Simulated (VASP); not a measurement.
**TiB2: structure and properties in VASP**

What structure does TiB2 take at this level, and what are its properties? The steps: relaxing cell and atoms (PBE), single point with fields (PBE), bands along the symmetry lines (PBE), density of states (PBE), vibrations at Γ (PBE) and field gradients at the nuclei (PBE). The start is a cell from a database of measured crystal structures.

Program: VASP 6.6.1. Level of theory: PBE; plane waves and PAW (Ti_sv, B). Results are calculated unless marked as measured.

### 1. The structure

Before any relaxation, the start is as follows. It takes space group P6/mmm (No. 191, hexagonal). Conventional cell: a = 3.029 Å, b = 3.029 Å, c = 3.228 Å, α = 90.00°, β = 90.00°, γ = 120.00°. Nearest to Ti lie 12 B at 2.38 Å. B has 3 B at 1.75 Å and 6 Ti at 2.38 Å nearest. Farther neighbours are not listed.

### 2. Relaxing cell and atoms (PBE)

Properties are meant for the cell that this level of theory prefers, so cell and atoms are relaxed first (ISIF = 3) until forces and stress are small; EDIFFG sets the threshold. PBE, the usual starting point, adds the gradient of the density.

File INCAR:

```
SYSTEM = TiB2
PREC = Accurate
ENCUT = 420
EDIFF = 1E-06
NELM = 100
ISMEAR = 0
SIGMA = 0.05
LREAL = .FALSE.
ALGO = Normal
GGA = PE
NBANDS = 15
LASPH = .TRUE.
LORBIT = 11
LWAVE = .FALSE.
LCHARG = .FALSE.
KPAR = 2
IBRION = 2
NSW = 60
ISIF = 3
EDIFFG = -0.01
```

File POSCAR:

```
TiB2
1.0
    3.0292000000      0.0000000000      0.0000000000
   -1.5146000000      2.6233641531      0.0000000000
    0.0000000000      0.0000000000      3.2284000000
Ti B
1 2
Direct
    0.0000000000      0.0000000000      0.0000000000
    0.3333333333      0.6666666667      0.5000000000
    0.6666666667      0.3333333333      0.5000000000
```

File KPOINTS:

```
Automatic mesh
0
Gamma
7 7 6
0 0 0
```

PAW data sets: Ti_sv and B (PBE family, release 64).

Launch:

```bash
$ mpirun -np 2 vasp_std
```

The program printed:

```text
[banner, memory and clock lines left out]
running    2 mpi-ranks, on    1 nodes
 distrk:  each k-point on    1 cores,    2 groups
 distr:  one band on    1 cores,    1 groups

 POSCAR found type information on POSCAR TiB
 POSCAR found :  2 types and       3 ions
 LDA part: xc-table for (Slater+PW92), standard interpolation
 POSCAR, INCAR and KPOINTS ok, starting setup
 FFT: planning ... GRIDC
 FFT: planning ... GRID_SOFT
 FFT: planning ... GRID
 WAVECAR not read
 entering main loop
       N       E                     dE             d eps       ncg     rms          rms(c)
DAV:   1     0.109293032174E+03    0.10929E+03   -0.80865E+03   960   0.118E+03
DAV:   2    -0.229452369391E+02   -0.13224E+03   -0.12824E+03  1009   0.327E+02
DAV:   3    -0.294128574631E+02   -0.64676E+01   -0.64149E+01  1391   0.731E+01
DAV:   4    -0.295734442689E+02   -0.16059E+00   -0.16045E+00  1145   0.104E+01
DAV:   5    -0.295775122200E+02   -0.40680E-02   -0.40678E-02  1483   0.140E+00    0.166E+01
DAV:   6    -0.244228537715E+02    0.51547E+01   -0.21788E+01  1303   0.513E+01    0.375E+00
DAV:   7    -0.244203613846E+02    0.24924E-02   -0.11553E+00  1073   0.123E+01    0.331E+00
DAV:   8    -0.244215252993E+02   -0.11639E-02   -0.80055E-02  1477   0.242E+00    0.796E-01
DAV:   9    -0.244207187079E+02    0.80659E-03   -0.31201E-02  1173   0.235E+00    0.243E-01
DAV:  10    -0.244203166652E+02    0.40204E-03   -0.27817E-03  1275   0.659E-01    0.642E-02
DAV:  11    -0.244203192299E+02   -0.25647E-05   -0.27401E-04  1329   0.183E-01    0.564E-02
DAV:  12    -0.244203062499E+02    0.12980E-04   -0.75967E-05  1133   0.114E-01    0.751E-03
DAV:  13    -0.244203058272E+02    0.42270E-06   -0.41146E-06  1156   0.216E-02
   1 F= -.24420306E+02 E0= -.24420076E+02  d E =-.244203E+02
 curvature:   0.00 expect dE= 0.000E+00 dE for cont linesearch  0.000E+00
 trial: gam= 0.00000 g(F)=  0.825E-50 g(S)=  0.123E-02 ort = 0.000E+00 (trialstep = 0.100E+01)
 search vector abs. value=  0.123E-02
 bond charge predicted
       N       E                     dE             d eps       ncg     rms          rms(c)
DAV:   1    -0.244229083216E+02   -0.26021E-02   -0.81436E-02  1086   0.422E+00    0.371E-01
DAV:   2    -0.244212329989E+02    0.16753E-02   -0.91895E-03  1040   0.122E+00    0.173E-01
DAV:   3    -0.244208606872E+02    0.37231E-03   -0.88067E-04  1323   0.324E-01    0.871E-02
DAV:   4    -0.244207488222E+02    0.11186E-03   -0.32242E-04  1463   0.161E-01    0.236E-02
DAV:   5    -0.244207521464E+02   -0.33242E-05   -0.32223E-05   960   0.564E-02    0.519E-03
DAV:   6    -0.244207518197E+02    0.32663E-06   -0.24817E-06  1253   0.129E-02
   2 F= -.24420752E+02 E0= -.24420528E+02  d E =-.445993E-03
[...]
3 F= -.24420784E+02 E0= -.24420560E+02  d E =-.478577E-03
[...]
4 F= -.24420812E+02 E0= -.24420588E+02  d E =-.273134E-04
 trial-energy change:   -0.000027  1 .order   -0.000030   -0.000159    0.000098
 step:   0.5932(harm=  0.5932)  dis= 0.00000  next Energy=   -24.420833 (dE=-0.491E-04)
 bond charge predicted
       N       E                     dE             d eps       ncg     rms          rms(c)
DAV:   1    -0.244209855963E+02   -0.17447E-03   -0.37317E-03  1265   0.884E-01    0.121E-01
DAV:   2    -0.244208503354E+02    0.13526E-03   -0.79575E-04  1202   0.376E-01    0.279E-02
DAV:   3    -0.244208313632E+02    0.18972E-04   -0.72730E-05  1352   0.837E-02    0.125E-02
DAV:   4    -0.244208309809E+02    0.38230E-06   -0.21622E-05  1414   0.348E-02    0.678E-03
DAV:   5    -0.244208322912E+02   -0.13103E-05   -0.26675E-06  1226   0.114E-02    0.181E-03
DAV:   6    -0.244208323934E+02   -0.10219E-06   -0.95130E-07   761   0.463E-03
   5 F= -.24420832E+02 E0= -.24420609E+02  d E =-.479891E-04
 curvature:  -0.34 expect dE=-0.419E-06 dE for cont linesearch -0.418E-06
 trial: gam= 0.00000 g(F)=  0.440E-49 g(S)=  0.123E-05 ort =-0.153E-04 (trialstep = 0.886E+00)
 search vector abs. value=  0.123E-05
 reached required accuracy - stopping structural energy minimisation
```

Run time: 8.6 s. Hardware: 2 MPI ranks of Intel Xeon 6975P-C (Granite Rapids), shared host; peak memory 0.25 GiB; 16 s of CPU time.

Lines that name or quote the potential files are left out of all logs, and their timing lines are given in words.

OUTCAR, selected parts (step 2):

```text
ion  position               nearest neighbor table
   1  0.000  0.000  0.000-   2 2.38   3 2.38   2 2.38   3 2.38   2 2.38   2 2.38   3 2.38   3 2.38
                             3 2.38   3 2.38   2 2.38   2 2.38
   2  0.333  0.667  0.500-   3 1.75   3 1.75   3 1.75   1 2.38   1 2.38   1 2.38   1 2.38   1 2.38
                             1 2.38
   3  0.667  0.333  0.500-   2 1.75   2 1.75   2 1.75   1 2.38   1 2.38   1 2.38   1 2.38   1 2.38
                             1 2.38

  LATTYP: Found a hexagonal cell.
 ALAT       =     3.0292000000
 C/A-ratio  =     1.0657599366

 Subroutine GETGRP returns: Found 24 space group operations
 (whereof 24 operations were pure point group operations)

The static configuration has the point symmetry D_6h.

 Found     32 irreducible k-points:

   k-points           NKPTS =     32   k-points in BZ     NKDIM =     32   number of bands    NBANDS=     15

   dimension x,y,z NGX =    20 NGY =   20 NGZ =   24
   dimension x,y,z NGXF=    40 NGYF=   40 NGZF=   48

   ENCUT  =  420.0 eV  30.87 Ry    5.56 a.u.   5.06  5.06  5.39*2*pi/ulx,y,z

   NELECT =      18.0000    total number of electrons

 k-points in reciprocal lattice and weights: Automatic mesh
   0.00000000  0.00000000  0.00000000       0.003
   0.14285714 -0.00000000  0.00000000       0.020
   0.28571429 -0.00000000  0.00000000       0.020
   0.42857143 -0.00000000  0.00000000       0.020
   0.14285714  0.14285714  0.00000000       0.020
   0.28571429  0.14285714  0.00000000       0.041
   0.42857143  0.14285714  0.00000000       0.020
   0.28571429  0.28571429  0.00000000       0.020
   0.00000000  0.00000000  0.16666667       0.007
[...]
0.42857143  0.14285714  0.50000000       0.020
   0.28571429  0.28571429  0.50000000       0.020

 average (electrostatic) potential at core
       1 -70.9507       2 -22.3393       3 -22.3393

 E-fermi :   9.9642

 k-point     1 :       0.0000    0.0000    0.0000
  band No.  band energies     occupation
    ...
      5      -3.4936      2.00000
      6       7.3679      2.00000
      7       7.3679      2.00000
      8       7.7269      2.00000
      9       7.8983      2.00000
     10      11.8908      0.00000
     11      11.8908      0.00000
     12      13.6807      0.00000
     13      13.6807      0.00000
     14      15.7335      0.00000
    ...

 k-point     2 :       0.1429   -0.0000    0.0000
  band No.  band energies     occupation
    ...
      5      -3.1057      2.00000
      6       6.3242      2.00000
      7       7.2927      2.00000
      8       7.4497      2.00000
      9       8.0698      2.00000
     10      11.7817      0.00000
     11      12.5087      0.00000
     12      12.6018      0.00000
     13      12.8400      0.00000
     14      16.6865      0.00000
    ...

 k-point     3 :       0.2857   -0.0000    0.0000
  band No.  band energies     occupation
    ...
      5      -2.0010      2.00000
      6       4.1351      2.00000
      7       7.0307      2.00000
      8       7.0386      2.00000
      9       8.1218      2.00000
     10      11.5465      0.00000
     11      12.1452      0.00000
     12      12.4805      0.00000
     13      13.4633      0.00000
     14      17.1535      0.00000
    ...

  Total        0.0023876      0.0023876      0.0080713      0.0000000      0.0000000      0.0000000
  in kB        0.1491042      0.1491042      0.5040492      0.0000000      0.0000000      0.0000000
  external PRESSURE =       0.2674192 kB  Pullay stress =       0.0000000 kB

  energy-cutoff  :      420.00
  volume of cell :       25.66
      direct lattice vectors                 reciprocal lattice vectors
     3.034168859  0.000000000 -0.000000000     0.329579548  0.190282841  0.000000000
    -1.517084429  2.627667311  0.000000000     0.000000000  0.380565681  0.000000000
     0.000000000 -0.000000000  3.217884510     0.000000000 -0.000000000  0.310763173

 POSITION                                       TOTAL-FORCE (eV/Angst)
 -----------------------------------------------------------------------------------
      0.00000      0.00000     -0.00000         0.000000      0.000000      0.000000
     -0.00000      1.75178      1.60894        -0.000000      0.000000      0.000000
      1.51708      0.87589      1.60894         0.000000     -0.000000     -0.000000
 -----------------------------------------------------------------------------------
    total drift:                               -0.000000      0.000000      0.000000

  FREE ENERGIE OF THE ION-ELECTRON SYSTEM (eV)
  ---------------------------------------------------
  free  energy   TOTEN  =       -24.4208323934 eV

  energy  without entropy=      -24.4203851859  energy(sigma->0) =      -24.42060879

 reached required accuracy - stopping structural energy minimisation

 total charge
# of ion       s       p       d       tot
------------------------------------------
    1        2.175   6.210   2.034  10.419
    2        0.686   1.323   0.000   2.009
    3        0.686   1.323   0.000   2.009
--------------------------------------------------
tot          3.548   8.855   2.034  14.437

[... 3 further parts left out ...]
```

CONTCAR:

```
TiB2
   1.00000000000000
     3.0341688588938474    0.0000000000000000   -0.0000000000000000
    -1.5170844294469237    2.6276673111296764    0.0000000000000000
     0.0000000000000000   -0.0000000000000000    3.2178845096853674
  Ti              B
     1     2
Direct
     0.0000000000000000    0.0000000000000000    0.0000000000000000
     0.3333333332999970    0.6666666667000030    0.5000000000000000
     0.6666666667000030    0.3333333332999970    0.5000000000000000
```

The k-mesh is coarse for a metal. The run keeps the 24 symmetry operations of its start, so it cannot find a distortion of lower symmetry.

Step by step:

| step | energy less that of the first step (eV) | largest force (eV/Å) | pressure (GPa) | volume (Å³) |
| --- | --- | --- | --- | --- |
| 1 | 0.0000 | 0.0000 | 0.24 | 25.66 |
| 2 | -0.0004 | 0.0000 | -0.44 | 25.70 |
| 3 | -0.0005 | 0.0000 | -0.36 | 25.69 |
| 4 | -0.0005 | 0.0000 | 0.20 | 25.63 |
| 5 | -0.0005 | 0.0000 | 0.03 | 25.66 |

| conventional cell, symmetrised | before | after | change |
| --- | --- | --- | --- |
| a (Å) | 3.029 | 3.034 | +0.2 % |
| b (Å) | 3.029 | 3.034 | +0.2 % |
| c (Å) | 3.228 | 3.218 | -0.3 % |
| volume (Å³/atom) | 8.55 | 8.55 | +0.0 % |

Final coordinates:

```xyz
3
Lattice="3.0342 0.0000 0.0000 -1.5171 2.6277 0.0000 0.0000 0.0000 3.2179" Properties=species:S:1:pos:R:3 pbc="T T T"
Ti    0.0000    0.0000    0.0000
B     0.0000    1.7518    1.6089
B     1.5171    0.8759    1.6089
```

This step gave:

| Property | Result |
| --- | --- |
| electrons | 18 |
| bands | 15 |
| irreducible k-points | 32 |
| symmetry operations | 24 |
| free energy (TOTEN) | -24.42 eV |
| energy at zero smearing | -24.42 eV |
| Fermi energy | 9.964 eV |
| pressure | 0.02674 GPa |
| metallic | yes |
| SCF cycles over all ionic steps | 37 |

It ends with forces that vanish by symmetry and a pressure of 0.03 GPa. The volume lies +0.0 % from that of the database's start.

(Part 1 of 5 ends here.)

[Lines on the potential files, build, host, timing and source positions are cut from VASP's logs without a mark.]

[Logs are printed without paths, hosts, clocks, repeated set-up lines and the standing remarks that a program may print on its own settings, such as how far it seeks lower states.]

[Hosts, paths, dates, database ids (printed as entryN), source tags and the programs' standing remarks are cut or masked in the printed files.]

[A measured line is paired with the nearest computed mode of its activity, which favours agreement.]

[In band tables of VASP the shares of atoms and orbitals are scaled to a sum of 1 inside the atoms' spheres.]
